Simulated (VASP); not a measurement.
Energy against volume of IrO₂ (rutile). Computed with r2SCAN meta-GGA, VASP's PBE PAW potentials (set 64) (plane waves; VASP). Numerical set-up: 520 eV cut-off, 7×7×10 Γ-centred mesh, first-order Methfessel-Paxton smearing of 0.10 eV, potentials Ir O.

Shape and ions are relaxed at each volume.

```tsv
V (Å³/atom)	E (eV/atom)
10.109	-22.31100
10.432	-22.34190
10.754	-22.35197
11.077	-22.34441
```

### Question
Fit these four points and predict the energy of the run at 11.400 Å³/atom.

### Answer
A cubic in V^(−2/3), the third-order Birch-Murnaghan form, passes through the four points with V0 = 10.77 Å³/atom and B0 = 290 GPa, and gives -22.3218 eV/atom there. The run gave -22.3220 eV/atom, -0.1 meV/atom from the fit; all five points give B0 = 289 GPa.

The compound is IrO2 in the rutile structure. It was relaxed first.
